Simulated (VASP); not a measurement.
Given:

```xyz
2
Lattice="2.9500 0.0000 0.0000 0.0000 2.9500 0.0000 0.0000 0.0000 2.9500" Properties=species:S:1:pos:R:3 pbc="T T T"
Zn     1.4556     1.4700     1.4314
Cu     0.0194     0.0050     0.0436
```

Computed with PBE GGA with D3 dispersion (Becke-Johnson damping), VASP's PBE PAW potentials (set 64) (plane waves; VASP 6.6.1). Numerical set-up: 300 eV cut-off, 8×8×8 Γ-centred mesh, first-order Methfessel-Paxton smearing of 0.14 eV, potentials Zn Cu.

At this cut-off the stress carries a Pulay error, which pulls relaxed volumes low. Energy and stress use the plane-wave basis of the starting cell.

Task: The ions, cell shape and volume are relaxed. Give the cell that the relaxation ends in.

Result: 
```xyz
2
Lattice="2.9140 0.0000 -0.0002 0.0000 2.9157 -0.0001 -0.0002 -0.0001 2.9049" Properties=species:S:1:pos:R:3 pbc="T T T"
Zn     1.4568     1.4578     1.4521
Cu     0.0001     0.0000     0.0002
```
Space group Pm-3m (221), at a tolerance of 0.03 Å.

Task: How do energy and volume change from the first to the last step?

Result: The energy (σ→0) changes by -19.6 meV/atom and the volume by -3.9 %, in 10 ionic steps.

```csv
step,E(σ→0) (eV),max force (eV/Å),pressure (GPa),volume (Å³)
1,-6.0067,0.462,-5.15,25.67
2,-6.0330,0.303,3.48,24.17
3,-6.0347,0.343,1.62,24.46
4,-6.0446,0.104,0.65,24.57
5,-6.0458,0.010,0.29,24.63
6,-6.0458,0.003,0.38,24.63
7,-6.0458,0.009,-0.23,24.73
8,-6.0459,0.004,-0.03,24.68
9,-6.0459,0.005,-0.06,24.69
10,-6.0459,0.002,-0.03,24.68
```

The structure is a typed CuZn crystal. In the starting cell atoms are displaced from their ideal sites. This run relaxes it. The run is one of a series of settings (EDIFFG = -0.01, IBRION = 2, ISIF = 3, IVDW = 12, NSW = 50 against the base run), some of them coarse on purpose. The electron count is odd and the run is not spin-polarised, which forces a metal.
